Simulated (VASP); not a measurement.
Here is the system:

```yaml
crystal:
  lattice:
    - [4.92005, 0.00000, 0.00000]
    - [0.00000, 4.92005, 0.00000]
    - [0.00000, 0.00000, 4.92005]
  atoms:
    - { symbol: Ag, position: [0.75000, 0.25000, 0.75000] }
    - { symbol: Ag, position: [0.25000, 0.75000, 0.75000] }
    - { symbol: Ag, position: [0.75000, 0.75000, 0.25000] }
    - { symbol: Ag, position: [0.25000, 0.25000, 0.25000] }
    - { symbol: O, position: [0.00000, 0.00000, 0.00000] }
    - { symbol: O, position: [0.50000, 0.50000, 0.50000] }
```

The numbers are results of revPBE GGA, VASP's PBE PAW potentials (set 64) (plane waves; VASP), not measurements. Numerical set-up: 520 eV cut-off, 6×6×6 Γ-centred mesh, first-order Methfessel-Paxton smearing of 0.10 eV, potentials Ag O.

Give the stress tensor in GPa (positive for a compressed cell).

```
-1.63   0.00   0.00
 0.00  -1.63   0.00
 0.00   0.00  -1.63
```
The pressure is its mean diagonal, -1.63 GPa.

The compound is Ag2O in the cuprite structure. This cell is one point of a volume scan, at 1.03 of the reference volume.
